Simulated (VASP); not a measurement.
Here is the system:

```yaml
crystal:
  lattice:
    - [0.00000, 3.31781, 3.31781]
    - [3.31781, 0.00000, 3.31781]
    - [3.31781, 3.31781, 0.00000]
  atoms:
    - { symbol: Sn, position: [0.00000, 0.00000, 0.00000] }
    - { symbol: Sn, position: [0.25000, 0.25000, 0.25000] }
```

Computed with modified Becke-Johnson potential (mBJ) with spin-orbit coupling, VASP's PBE PAW potentials (set 64) (plane waves; VASP). Settings: 350 eV cut-off, 6×6×6 Γ-centred mesh, Gaussian smearing of 0.050 eV, potentials Sn_d.

mBJ is a potential without an energy functional, so only the levels count.

Problem. Give the energies of bands 23 to 35 at the high-symmetry points, in eV from the Fermi level.

Solution. 
```
band      Γ      X      U      L      W
----  -----  -----  -----  -----  -----
23    -0.90  -7.40  -6.94  -6.14  -7.33
24    -0.90  -7.40  -6.94  -6.14  -7.33
25    -0.58  -2.45  -3.20  -1.45  -2.99
26    -0.58  -2.45  -3.20  -1.45  -2.99
27     0.02  -2.45  -2.12  -1.06  -2.82
28     0.02  -2.45  -2.12  -1.06  -2.82
29     0.02   1.01   1.22  -0.02   3.06
30     0.02   1.01   1.22  -0.02   3.06
31     1.76   1.01   3.27   3.03   3.35
32     1.76   1.01   3.27   3.03   3.35
33     2.19   7.25   5.50   3.24   4.06
34     2.19   7.25   5.50   3.24   4.06
35     2.19   7.25   5.70   5.98   4.07
```

It has no gap at this level: it comes out as a metal or semimetal.

The compound is Sn in the diamond structure, grey tin, stable below 13 °C. It was relaxed first, which changed the volume by +7 %. The cell's shape comes from a PBE relaxation.
